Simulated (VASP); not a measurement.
# Co7NiO8 (Fm-3m) in VASP: further runs, part 2 of 2

VASP 6.6.1. Earlier steps stand in the parts before.

### 3 Relaxation of cell and atoms, PBE+U, collinear spin, ferromagnetic start

This run uses another cell than the first one, of 9.71 Å³/atom, 1.011 times its volume.

The input, INCAR:

```
  ALGO = Normal
  AMIX = 0.2
  AMIX_MAG = 0.8
  BMIX = 1E-4
  BMIX_MAG = 1E-4
  EDIFF = 1E-7
  EDIFFG = -0.005
  ENCUT = 600
  GGA = PE
  IBRION = 2
  ISIF = 3
  ISMEAR = 0
  ISPIN = 2
  KPAR = 4
  LASPH = T
  LCHARG = F
  LDAU = T
  LDAUJ = 0 0 0
  LDAUL = 2 2 -1
  LDAUPRINT = 1
  LDAUTYPE = 2
  LDAUU = 3.32 6.2 0
  LMAXMIX = 4
  LORBIT = 11
  LREAL = F
  LWAVE = F
  MAGMOM = 3 3 3 3 3 3 3 2 0 0 0 0 0 0 0 0
  NELM = 150
  NSW = 90
  PREC = Accurate
  SIGMA = 0.03
```

The input, KPOINTS:

```
k-points
0
Gamma
  6 6 6
```

The input, POSCAR:

```
Co7NiO8                                 
1.0
   -0.0000000000     -4.2665690170     -4.2665690170
   -4.2665690170     -4.2665690170     -0.0000000000
   -4.2665690170      0.0000000000     -4.2665690170
  Co              Ni              O             
     7     1     8
Direct
     0.5000000000000000    0.5000000000000000    0.5000000000000000
     0.5000000000000000    0.0000000000000000    0.5000000000000000
     0.5000000000000000    0.5000000000000000    0.0000000000000000
     0.5000000000000000    0.0000000000000000    0.0000000000000000
     0.0000000000000000    0.5000000000000000    0.5000000000000000
     0.0000000000000000    0.0000000000000000    0.5000000000000000
     0.0000000000000000    0.5000000000000000    0.0000000000000000
     0.0000000000000000    0.0000000000000000    1.0000000000000000
     0.2500000000000000    0.2500000000000000    0.2500000000000000
     0.2394226031108860    0.7605773968891140    0.2394226031108860
     0.2394226031108860    0.2394226031108860    0.7605773968891140
     0.2394226031108860    0.7605773968891140    0.7605773968891140
     0.7605773968891140    0.2394226031108860    0.2394226031108860
     0.7605773968891140    0.7605773968891140    0.2394226031108860
     0.7605773968891140    0.2394226031108860    0.7605773968891140
     0.7500000000000000    0.7500000000000000    0.7500000000000000
```

Potentials or basis: VASP PAW PBE potentials, release 64 (Co, Ni, O).

Started as:

```console
$ cat potpaw_PBE.64/Co/POTCAR potpaw_PBE.64/Ni/POTCAR potpaw_PBE.64/O/POTCAR > POTCAR
$ mpirun -np 4 vasp_std > vasp.out
```

Run time: 33 min. Hardware: 4 MPI ranks of AMD EPYC 7R43 (Zen 3), shared host; peak memory 0.65 GiB.

Results (log left out):

| Quantity | Value |
| --- | --- |
| Free energy | -93.6840 eV |
| Relaxed volume | 9.81 Å³/atom |
| Relaxed cell | a = 6.055 Å, b = 6.055 Å, c = 6.055 Å, α = 60.00°, β = 60.00°, γ = 60.00° |
| Space group after relaxing (to 0.05 Å) | Fm-3m (No. 225) |
| Energy gained by relaxing | 9.0 meV/atom |
| Ionic steps | 5 |
| Pressure after relaxing | 0.0 GPa |
| Band gap on the k mesh | none (metal or under the smearing width) |
| Net moment | 22.92 μB per cell |
| Site moments | Co +2.67, +2.75; Ni +1.82; O +0.23, +0.20 μB |
| Valence electrons inside the program's atomic spheres | Co 7.77; Ni 8.93; O 5.00 |

Forces in eV/Å, atoms in the order of the input:
```
Co   0.000  0.000  0.000
Co   0.000  0.000  0.000
Co   0.000  0.000  0.000
Co   0.000  0.000  0.000
Co   0.000  0.000  0.000
Co   0.000  0.000  0.000
Co   0.000  0.000  0.000
Ni   0.000  0.000  0.000
O    0.000  0.000  0.000
O    0.000  0.000  0.002
O    0.000  0.002  0.000
O   -0.002  0.000  0.000
O    0.002  0.000  0.000
O    0.000 -0.002  0.000
O    0.000  0.000 -0.002
O    0.000  0.000  0.000
```

The path:
```
step  energy change (eV)  largest force (eV/Å)  pressure (GPa)  volume (Å³)
   1              0.0000                0.7492            1.92       155.33
   2             -0.1189                0.2938           -1.10       157.97
   3             -0.1262                0.1538           -1.98       158.82
   4             -0.1422                0.0477            0.56       156.43
   5             -0.1437                0.0021           -0.01       156.96
```

Final structure:
```yaml
crystal:
  lattice:
    - [0.00000, -4.28138, -4.28138]
    - [-4.28138, -4.28138, 0.00000]
    - [-4.28138, 0.00000, -4.28138]
  atoms:
    - { symbol: Co, position: [0.50000, 0.50000, 0.50000] }
    - { symbol: Co, position: [0.50000, 0.00000, 0.50000] }
    - { symbol: Co, position: [0.50000, 0.50000, 0.00000] }
    - { symbol: Co, position: [0.50000, 0.00000, 0.00000] }
    - { symbol: Co, position: [0.00000, 0.50000, 0.50000] }
    - { symbol: Co, position: [0.00000, 0.00000, 0.50000] }
    - { symbol: Co, position: [0.00000, 0.50000, 0.00000] }
    - { symbol: Ni, position: [0.00000, 0.00000, 0.00000] }
    - { symbol: O, position: [0.25000, 0.25000, 0.25000] }
    - { symbol: O, position: [0.24647, 0.75353, 0.24647] }
    - { symbol: O, position: [0.24647, 0.24647, 0.75353] }
    - { symbol: O, position: [0.24647, 0.75353, 0.75353] }
    - { symbol: O, position: [0.75353, 0.24647, 0.24647] }
    - { symbol: O, position: [0.75353, 0.75353, 0.24647] }
    - { symbol: O, position: [0.75353, 0.24647, 0.75353] }
    - { symbol: O, position: [0.75000, 0.75000, 0.75000] }
```

Levels at points of the mesh, in eV from the Fermi level:
Spin up:
```csv
k point,band 68,band 69,band 70,band 71,band 72,band 73,band 74,band 75,band 76
"(0.00, 0.00, 0.00)",-0.14,-0.14,0.06,0.06,0.06,1.56,5.54,5.68,5.68
"(0.50, 0.00, 0.00)",-1.18,-0.93,-0.93,-0.85,-0.85,4.27,4.33,7.23,7.30
"(0.50, 0.50, 0.00)",-1.72,-0.39,-0.22,-0.22,-0.07,5.30,5.34,6.91,6.99
```
Spin down:
| k point | band 47 | band 48 | band 49 | band 50 | band 51 | band 52 | band 53 | band 54 |
| --- | --- | --- | --- | --- | --- | --- | --- | --- |
| (0.00, 0.00, 0.00) | -0.87 | -0.01 | -0.01 | -0.01 | 1.82 | 1.82 | 1.82 | 2.00 |
| (0.50, 0.00, 0.00) | -0.96 | -0.06 | -0.05 | -0.05 | 1.58 | 1.93 | 1.94 | 2.35 |
| (0.50, 0.50, 0.00) | -0.78 | -0.06 | 0.10 | 0.10 | 1.64 | 2.09 | 2.18 | 2.18 |

Eigenvalues of the final occupation matrices:
```csv
site,spin,trace,eigenvalues
site 1 d,1,4.91,0.97 0.97 0.97 1.01 1.01
site 1 d,2,2.27,0.12 0.12 0.68 0.68 0.68
site 2 d,1,4.92,0.97 0.97 0.97 1.01 1.01
site 2 d,2,2.21,0.05 0.13 0.13 0.95 0.96
site 3 d,1,4.92,0.97 0.97 0.97 1.01 1.01
site 3 d,2,2.21,0.05 0.13 0.13 0.95 0.96
site 4 d,1,4.92,0.97 0.97 0.97 1.01 1.01
site 4 d,2,2.21,0.05 0.13 0.13 0.95 0.96
site 5 d,1,4.92,0.97 0.97 0.97 1.01 1.01
site 5 d,2,2.21,0.05 0.13 0.13 0.95 0.96
site 6 d,1,4.92,0.97 0.97 0.97 1.01 1.01
site 6 d,2,2.21,0.05 0.13 0.13 0.95 0.96
```

### 4 Band structure, PBE+U, collinear spin, ferromagnetic start

This run uses another cell than the first one, of 9.81 Å³/atom, 1.021 times its volume.

The input, INCAR:

```
SYSTEM = Co7NiO8
PREC = Accurate
ENCUT = 520
EDIFF = 1E-6
ISMEAR = 0
SIGMA = 0.03
LREAL = .FALSE.
LASPH = .TRUE.
NELM = 150
ALGO = Normal
ISIF = 2
LWAVE = .FALSE.
LCHARG = .FALSE.
ISPIN = 2
MAGMOM = 3 3 3 3 3 3 3 2 0 0 0 0 0 0 0 0
LORBIT = 11
LMAXMIX = 4
LDAU = .TRUE.
LDAUTYPE = 2
LDAUL = 2 2 -1
LDAUU = 3.32 6.2 0
LDAUJ = 0 0 0
LDAUPRINT = 1
GGA = PE
NBANDS = 78
AMIX = 0.2
BMIX = 1E-4
AMIX_MAG = 0.8
BMIX_MAG = 1E-4
ICORELEVEL = 1
KPAR = 4
```

The input, KPOINTS:

```
regular mesh
0
G
  6 6 6
  0 0 0
```

The input, POSCAR:

```
Co7NiO8                                 
1.0
   -0.0000000000     -4.2813812410     -4.2813812410
   -4.2813812410     -4.2813812410     -0.0000000000
   -4.2813812410     -0.0000000000     -4.2813812410
  Co              Ni              O             
     7     1     8
Direct
     0.5000000000000000    0.5000000000000000    0.5000000000000000
     0.5000000000000000    0.0000000000000000    0.5000000000000000
     0.5000000000000000    0.5000000000000000    0.0000000000000000
     0.5000000000000000    0.0000000000000000    0.0000000000000000
     0.0000000000000000    0.5000000000000000    0.5000000000000000
     0.0000000000000000    0.0000000000000000    0.5000000000000000
     0.0000000000000000    0.5000000000000000    0.0000000000000000
     0.0000000000000000    0.0000000000000000    0.0000000000000000
     0.2500000000000000    0.2500000000000000    0.2500000000000000
     0.2464669534403323    0.7535330465596677    0.2464669534403323
     0.2464669534403323    0.2464669534403323    0.7535330465596677
     0.2464669534403323    0.7535330465596677    0.7535330465596677
     0.7535330465596677    0.2464669534403323    0.2464669534403323
     0.7535330465596677    0.7535330465596677    0.2464669534403323
     0.7535330465596677    0.2464669534403323    0.7535330465596677
     0.7500000000000000    0.7500000000000000    0.7500000000000000
```

The input, KPOINTS_OPT:

```
explicit points
6
Reciprocal
 0.0000000000  0.0000000000  0.0000000000 1
 0.3750000000  0.3750000000  0.7500000000 1
 0.5000000000  0.5000000000  0.5000000000 1
 0.6250000000  0.2500000000  0.6250000000 1
 0.5000000000  0.2500000000  0.7500000000 1
 0.5000000000  0.0000000000  0.5000000000 1
```

Started as:

```console
$ cat potpaw_PBE.64/Co/POTCAR potpaw_PBE.64/Ni/POTCAR potpaw_PBE.64/O/POTCAR > POTCAR
$ mpirun -np 4 vasp_std > vasp.out
```

Wall time 15 min (4 MPI ranks of AMD EPYC 7R43 (Zen 3), shared host); peak memory 0.65 GiB.

The run converged. Its results:

| Property | Result |
| --- | --- |
| Free energy | -93.6708 eV |
| Pressure | 0.2 GPa |
| Largest force | 0.004 eV/Å |
| Band gap along the path | none (metal or under the smearing width) |
| Net moment | 22.92 μB per cell |
| Site moments | Co +2.67, +2.75; Ni +1.82; O +0.23, +0.20 μB |
| Valence electrons inside the program's atomic spheres | Co 7.77; Ni 8.93; O 5.01, 5.00 |

Forces in eV/Å, atoms in the order of the input:
```
Co   0.000  0.000  0.000
Co   0.000  0.000  0.000
Co   0.000  0.000  0.000
Co   0.000  0.000  0.000
Co   0.000  0.000  0.000
Co   0.000  0.000  0.000
Co   0.000  0.000  0.000
Ni   0.000  0.000  0.000
O    0.000  0.000  0.000
O    0.000  0.000  0.004
O    0.000  0.004  0.000
O   -0.004  0.000  0.000
O    0.004  0.000  0.000
O    0.000 -0.004  0.000
O    0.000  0.000 -0.004
O    0.000  0.000  0.000
```

Levels at points of the mesh, in eV from the Fermi level:
Spin up:
```
           k point  band 68  band 69  band 70  band 71  band 72  band 73  band 74  band 75  band 76
(0.00, 0.00, 0.00)    -0.14    -0.14     0.06     0.06     0.06     1.56     5.54     5.68     5.68
(0.50, 0.00, 0.00)    -1.18    -0.93    -0.93    -0.85    -0.85     4.27     4.33     7.23     7.30
(0.50, 0.50, 0.00)    -1.72    -0.39    -0.22    -0.22    -0.07     5.30     5.34     6.91     6.99
```
Spin down:
| k point | band 47 | band 48 | band 49 | band 50 | band 51 | band 52 | band 53 | band 54 |
| --- | --- | --- | --- | --- | --- | --- | --- | --- |
| (0.00, 0.00, 0.00) | -0.87 | -0.01 | -0.01 | -0.01 | 1.82 | 1.82 | 1.82 | 2.00 |
| (0.50, 0.00, 0.00) | -0.96 | -0.06 | -0.05 | -0.05 | 1.58 | 1.93 | 1.94 | 2.35 |
| (0.50, 0.50, 0.00) | -0.78 | -0.06 | 0.10 | 0.10 | 1.64 | 2.09 | 2.18 | 2.18 |

Eigenvalues of the final occupation matrices:
| site | spin | trace | eigenvalues |
| --- | --- | --- | --- |
| site 1 d | 1 | 4.91 | 0.97 0.97 0.97 1.01 1.01 |
| site 1 d | 2 | 2.27 | 0.12 0.12 0.68 0.68 0.68 |
| site 2 d | 1 | 4.92 | 0.97 0.97 0.97 1.01 1.01 |
| site 2 d | 2 | 2.21 | 0.05 0.13 0.13 0.95 0.96 |
| site 3 d | 1 | 4.92 | 0.97 0.97 0.97 1.01 1.01 |
| site 3 d | 2 | 2.21 | 0.05 0.13 0.13 0.95 0.96 |
| site 4 d | 1 | 4.92 | 0.97 0.97 0.97 1.01 1.01 |
| site 4 d | 2 | 2.21 | 0.05 0.13 0.13 0.95 0.96 |
| site 5 d | 1 | 4.92 | 0.97 0.97 0.97 1.01 1.01 |
| site 5 d | 2 | 2.21 | 0.05 0.13 0.13 0.95 0.96 |
| site 6 d | 1 | 4.92 | 0.97 0.97 0.97 1.01 1.01 |
| site 6 d | 2 | 2.21 | 0.05 0.13 0.13 0.95 0.96 |

Core levels (eV, on the scale of the bands):
```tsv
atom	levels
1 Co	1s -7578.0, 2s -884.0, 2p -755.0, 3s -87.5, 3p -50.8
2 Co	1s -7578.4, 2s -884.5, 2p -755.5, 3s -87.9, 3p -51.2
3 Co	1s -7578.4, 2s -884.5, 2p -755.5, 3s -87.9, 3p -51.2
4 Co	1s -7578.4, 2s -884.5, 2p -755.5, 3s -87.9, 3p -51.2
5 Co	1s -7578.4, 2s -884.5, 2p -755.5, 3s -87.9, 3p -51.2
6 Co	1s -7578.4, 2s -884.5, 2p -755.5, 3s -87.9, 3p -51.2
```
